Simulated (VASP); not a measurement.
Here is the system:

```
CELL_PARAMETERS angstrom
      3.65693     0.00000     0.00000
     -1.82846     3.16699     0.00000
      0.00000     0.00000    31.70584
ATOMIC_POSITIONS crystal
  Y  0.66667 0.33333 0.36542
  Y  0.33333 0.66667 0.27838
  Y  0.66667 0.33333 0.54491
  Y  0.33333 0.66667 0.45509
  Y  0.66667 0.33333 0.72162
  Y  0.33333 0.66667 0.63458
```

All values below come from PBE GGA, VASP's PBE PAW potentials (set 64) (plane waves; VASP). Settings: PREC = Normal, 400 eV cut-off, 9×9×1 Γ-centred mesh, first-order Methfessel-Paxton smearing of 0.10 eV, potentials Y_sv.

Problem. What does the run give for the energy per atom (σ→0), band gap (on the k-mesh) with the smallest direct gap where there is one?

Solution. 
```
Quantity                                                    Result
------------------------  ----------------------------------------
band gap (on the k-mesh)  none (metal, semimetal or under 0.01 eV)
energy per atom (σ→0)                               -6.190 eV/atom
```

The absolute energy has meaning only against runs of the same code, potentials and settings.

The cell is a thin slab with vacuum, built from Y (hcp): (001) face.
